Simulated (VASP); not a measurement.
# Li3Zn (Pm-3m) in VASP: notebook

The runs below take Li3Zn through single point, relaxation of cell and atoms, with PBE.

Everything below comes from runs of VASP 6.6.1. Logs are shortened: lines on timing, memory, paths and dates and some standing lists are left out, and cuts for length are marked.

### Step 1. The structure

It takes space group Pm-3m (No. 221, cubic). The conventional cell has a = 4.053 Å, b = 4.053 Å, c = 4.053 Å, α = 90.00°, β = 90.00°, γ = 90.00°. Li (site symmetry 4/mmm) is surrounded by 8 Li at 2.87 Å and 4 Zn at 2.87 Å. Zn (site symmetry m-3m) is surrounded by 12 Li at 2.87 Å.

The cell was built by a generator and needn't be a form met in nature.

### Step 2. Single point, PBE

INCAR

```
PREC = Accurate
ENCUT = 520
EDIFF = 1E-6
ISMEAR = 0
SIGMA = 0.1
LREAL = False
LASPH = True
NELM = 100
ALGO = Normal
ISIF = 2
LWAVE = False
LCHARG = False
GGA = PE
NBANDS = 18
```

KPOINTS

```
Automatic mesh
0
Gamma
  12 12 12
```

POSCAR

```
Li3Zn
1.0
    4.0532472014      0.0000000000      0.0000000000
    0.0000000000      4.0532472014      0.0000000000
    0.0000000000      0.0000000000      4.0532472014
Li Zn
3 1
Direct
    0.5000000000      0.0000000000      0.0000000000
    0.0000000000      0.5000000000      0.0000000000
    0.0000000000      0.0000000000      0.5000000000
    0.5000000000      0.5000000000      0.5000000000
```

Potentials or basis: VASP PAW PBE potentials, release 64 (Li_sv, Zn).

Launch:

```
> cat potpaw_PBE.64/Li_sv/POTCAR potpaw_PBE.64/Zn/POTCAR > POTCAR
> mpirun -np 1 vasp_std > vasp.out
```

OUTCAR:

```text
PREC = Accurate
   ENCUT = 520
   EDIFF = 1E-6
   ISMEAR = 0
   LREAL = False
   LASPH = True
   NELM = 100
   ISIF = 2
   GGA = PE

 ion  position               nearest neighbor table
   1  0.500  0.000  0.000-
   2  0.000  0.500  0.000-
   3  0.000  0.000  0.500-
   4  0.500  0.500  0.500-

  LATTYP: Found a simple cubic cell.
 ALAT       =     4.0532472014

  Lattice vectors:

 A1 = (   4.0532472014,   0.0000000000,   0.0000000000)
 A2 = (   0.0000000000,   4.0532472014,   0.0000000000)
 A3 = (   0.0000000000,   0.0000000000,   4.0532472014)

Analysis of symmetry for initial positions (statically):
=====================================================================
 Subroutine PRICEL returns:
 Original cell was already a primitive cell.

 Routine SETGRP: Setting up the symmetry group for a
 simple cubic supercell.

 Subroutine GETGRP returns: Found 48 space group operations
 (whereof 48 operations were pure point group operations)
 out of a pool of 48 trial point group operations.

The static configuration has the point symmetry O_h .

Analysis of symmetry for dynamics (positions and initial velocities):
=====================================================================
 Subroutine PRICEL returns:
 Original cell was already a primitive cell.

 Routine SETGRP: Setting up the symmetry group for a
 simple cubic supercell.

 Subroutine GETGRP returns: Found 48 space group operations
 (whereof 48 operations were pure point group operations)
 out of a pool of 48 trial point group operations.

The dynamic configuration has the point symmetry O_h .

 Subroutine INISYM returns: Found 48 space group operations
 (whereof 48 operations are pure point group operations),
 and found     1 'primitive' translations

----------------------------------------------------------------------------------------

                                     Primitive cell

  volume of cell :      66.5900

  direct lattice vectors                    reciprocal lattice vectors
     4.053247201  0.000000000  0.000000000     0.246715769  0.000000000  0.000000000
     0.000000000  4.053247201  0.000000000     0.000000000  0.246715769  0.000000000
     0.000000000  0.000000000  4.053247201     0.000000000  0.000000000  0.246715769

  length of vectors
     4.053247201  4.053247201  4.053247201     0.246715769  0.246715769  0.246715769

  position of ions in fractional coordinates (direct lattice)
     0.500000000  0.000000000  0.000000000
     0.000000000  0.500000000  0.000000000
     0.000000000  0.000000000  0.500000000
     0.500000000  0.500000000  0.500000000

  ion indices of the primitive-cell ions
   primitive index   ion index
                 1           1
                 2           2
                 3           3
                 4           4

----------------------------------------------------------------------------------------

 KPOINTS: Automatic mesh

Automatic generation of k-mesh.
 Grid dimensions read from file:
 generate k-points for:   12   12   12

 Generating k-lattice:

  Cartesian coordinates                     Fractional coordinates (reciprocal lattice)
     0.020559647  0.000000000  0.000000000     0.083333333  0.000000000  0.000000000
     0.000000000  0.020559647  0.000000000     0.000000000  0.083333333  0.000000000
     0.000000000  0.000000000  0.020559647     0.000000000  0.000000000  0.083333333

  Length of vectors
     0.020559647  0.020559647  0.020559647

  Shift w.r.t. Gamma in fractional coordinates (k-lattice)
     0.000000000  0.000000000  0.000000000

 Subroutine IBZKPT returns following result:
 ===========================================

 Found     84 irreducible k-points:

 Following reciprocal coordinates:
            Coordinates               Weight
  0.000000  0.000000  0.000000      1.000000
  0.083333  0.000000  0.000000      6.000000
  0.166667  0.000000  0.000000      6.000000
  0.250000  0.000000  0.000000      6.000000
  0.333333  0.000000  0.000000      6.000000
  0.416667  0.000000  0.000000      6.000000
[... 16 lines left out ...]
  0.333333  0.333333  0.000000     12.000000
  0.416667  0.333333  0.000000     24.000000
 [... further k-points ...]
   k-points           NKPTS =     84   k-points in BZ     NKDIM =     84   number of bands    NBANDS=     18
   number of dos      NEDOS =    301   number of ions     NIONS =      4
   total plane-waves  NPLWV =  27000
   dimension x,y,z NGX =    30 NGY =   30 NGZ =   30
   dimension x,y,z NGXF=    60 NGYF=   60 NGZF=   60
   ions per type =               3   1
   NGX,Y,Z   is equivalent  to a cutoff of  12.30, 12.30, 12.30 a.u.
   NGXF,Y,Z  is equivalent  to a cutoff of  24.61, 24.61, 24.61 a.u.
 SYSTEM =  unknown system
   PREC   = accura    normal or accurate (medium, high low for compatibility)
   ISTART =      0    job   : 0-new  1-cont  2-samecut
   ICHARG =      2    charge: 1-file 2-atom 10-const
   ISPIN  =      1    spin polarized calculation?
   LNONCOLLINEAR =      F non collinear calculations
   LSORBIT =      F    spin-orbit coupling
   LASPH  =      T    aspherical Exc in radial PAW
   ENCUT  =  520.0 eV  38.22 Ry    6.18 a.u.   7.54  7.54  7.54*2*pi/ulx,y,z
   NELM   =    100;   NELMIN=  2; NELMDL= -5     # of ELM steps
   EDIFF  = 0.1E-05   stopping-criterion for ELM
   LREAL  =      F    real-space projection
   EDIFFG = 0.1E-04   stopping-criterion for IOM
   NSW    =      0    number of steps for IOM
   IBRION =     -1    ionic relax: 0-MD 1-quasi-New 2-CG
   NFREE  =      0    steps in history (QN), initial steepest desc. (CG)
   ISIF   =      2    stress and relaxation
   ISYM   =      2    0-nonsym 1-usesym 2-fastsym
   POTIM  = 0.5000    time-step for ionic-motion
   TEBEG  =    0.0;   TEEND  =   0.0 temperature during run
   PSTRESS=    0.0 pullay stress
   NELECT =      21.0000    total number of electrons
   NUPDOWN=      -1.0000    fix difference up-down
   EMIN   =  10.00;   EMAX   =-10.00  energy-range for DOS
   EFERMI =   0.00;   METHOD = LEGACY
   ISMEAR =     0;   SIGMA  =   0.10  broadening in eV -4-tet -1-fermi 0-gaus
   EFERMI_NEDOS =   21; number of points for ismear=-14 and -15
   IALGO  =     38    algorithm
   IMIX   =      4    mixing-type and parameters
     AMIX     =   0.40;   BMIX     =  1.00
     AMIX_MAG =   1.60;   BMIX_MAG =  1.00
  volume/ion in A,a.u.               =      16.65       112.34
  Fermi-wavevector in a.u.,A,eV,Ry     =   1.114324  2.105767 16.894600  1.241718
  Thomas-Fermi vector in A             =   2.250918
   LORBIT       =      0    0 simple, 1 ext, 2 COOP (PROOUT), +10 PAW based schemes
   GGA     = PE    functional components
   LHFCALC =     F    Hartree Fock is set to
   AEXX    =    0.0000 exact exchange contribution
   IVDW    =     0    specifies the selected vdW correction
   LEPSILON=     F    determine dielectric tensor
   LRPA    =     F    only Hartree local field effects (RPA)
 non-spin polarized calculation
 Gauss-broadening in eV      SIGMA  =   0.10
  energy-cutoff  :      520.00
  volume of cell :       66.59
 maximum number of plane-waves:      1856
   NGX = 15   NGY = 15   NGZ = 15

 number of electron      21.0000010 magnetization

 Free energy of the ion-electron system (eV)
  ---------------------------------------------------
  ext. energy  EPLUGINS =         0.00000000
  ---------------------------------------------------
  free energy    TOTEN  =        -7.20336049 eV

  energy without entropy =       -7.19094634  energy(sigma->0) =       -7.19715341

 E-fermi :   1.3541     XC(G=0):  -8.4442

 val. band max:        1.3397927130   @ k =   0.5000   0.4167   0.2500
 cond. band min:       1.3638308930   @ k =   0.1667   0.1667   0.0833
 fundamental gap:      0.0240381800
 Fermi energy:         1.3541230263

 k-point     1 :       0.0000    0.0000    0.0000
  band No.  band energies     occupation
      1     -44.7756      2.00000
      2     -44.7371      2.00000
      3     -44.7371      2.00000
      4      -5.6079      2.00000
      5      -5.6079      2.00000
      6      -5.5378      2.00000
[... 10 lines left out ...]
     17      10.6958      0.00000
     18      10.7036      0.00000

 k-point     2 :       0.0833    0.0000    0.0000
  band No.  band energies     occupation
      1     -44.7750      2.00000
      2     -44.7378      2.00000
      3     -44.7372      2.00000
      4      -5.6082      2.00000
      5      -5.6036      2.00000
      6      -5.5404      2.00000
[... 10 lines left out ...]
     17      10.1195      0.00000
     18      10.5076      0.00000

 k-point     3 :       0.1667    0.0000    0.0000
  band No.  band energies     occupation
      1     -44.7733      2.00000
      2     -44.7394      2.00000
      3     -44.7372      2.00000
      4      -5.6092      2.00000
      5      -5.5924      2.00000
      6      -5.5478      2.00000
[... 10 lines left out ...]
     17       9.0052      0.00000
     18      10.0790      0.00000

 k-point     4 :       0.2500    0.0000    0.0000
  band No.  band energies     occupation
      1     -44.7706      2.00000
      2     -44.7420      2.00000
      3     -44.7371      2.00000
      4      -5.6104      2.00000
      5      -5.5786      2.00000
      6      -5.5577      2.00000
[... 375 lines left out ...]
      4      -5.5974      2.00000
      5      -5.5973      2.00000
      6      -5.5737      2.00000
[... 10 lines left out ...]
     17      10.0594      0.00000
     18      10.2780      0.00000

 k-point    23 :       0.3333    0.3333    0.0000
  band No.  band energies     occupation
      1     -44.7605      2.00000
      2     -44.7465      2.00000
      3     -44.7421      2.00000
      4      -5.5977      2.00000
      5      -5.5951      2.00000
      6      -5.5639      2.00000
[... 10 lines left out ...]
     17       9.8902      0.00000
     18      10.0999      0.00000

 k-point    24 :       0.4167    0.3333    0.0000
  band No.  band energies     occupation
      1     -44.7576      2.00000
      2     -44.7483      2.00000
      3     -44.7430      2.00000
      4      -5.6047      2.00000
      5      -5.5946      2.00000
      6      -5.5696      2.00000
[... 10 lines left out ...]
     17       9.7711      0.00000
     18       9.9536      0.00000

 [... further k-points ...]

------------------------ aborting loop because EDIFF is reached ----------------------------------------

  FORCE on cell =-STRESS in cart. coord.  units (eV):
  Direction    XX          YY          ZZ          XY          YZ          ZX
  --------------------------------------------------------------------------------------
  -------------------------------------------------------------------------------------
  Total       -0.0154795     -0.0154795     -0.0154795     -0.0000000     -0.0000000      0.0000000
  in kB       -0.3724406     -0.3724406     -0.3724406     -0.0000000     -0.0000000      0.0000000
  external PRESSURE =      -0.3724406 kB  Pullay stress =       0.0000000 kB

 VOLUME and BASIS-vectors are now :
 -----------------------------------------------------------------------------
  energy-cutoff  :      520.00
  volume of cell :       66.59
      direct lattice vectors                 reciprocal lattice vectors
     4.053247201  0.000000000  0.000000000     0.246715769  0.000000000  0.000000000
     0.000000000  4.053247201  0.000000000     0.000000000  0.246715769  0.000000000
     0.000000000  0.000000000  4.053247201     0.000000000  0.000000000  0.246715769

 POSITION                                       TOTAL-FORCE (eV/Angst)
 -----------------------------------------------------------------------------------
      2.02662      0.00000      0.00000         0.000000      0.000000      0.000000
      0.00000      2.02662      0.00000         0.000000      0.000000      0.000000
      0.00000      0.00000      2.02662         0.000000      0.000000      0.000000
      2.02662      2.02662      2.02662         0.000000      0.000000      0.000000
 -----------------------------------------------------------------------------------
    total drift:                                0.000000      0.000000      0.000000

  FREE ENERGIE OF THE ION-ELECTRON SYSTEM (eV)
  ---------------------------------------------------
  free  energy   TOTEN  =        -7.2033604884 eV

  energy  without entropy=       -7.1909463357  energy(sigma->0) =       -7.19715341
```

Run time: 37 s. Hardware: 1 thread of Intel Xeon Platinum 8488C (Sapphire Rapids), shared host; peak memory 0.22 GiB.

What came out:

| Quantity | Value |
| --- | --- |
| Free energy | -7.2034 eV |
| Band gap on the k mesh | none (metal or under the smearing width) |

Caveat: the cutoff is under 1.25 times the usual one of these potentials, so pressure, stress and relaxed cells hold a basis-set (Pulay) error.

(Part 1 of 2 ends here.)
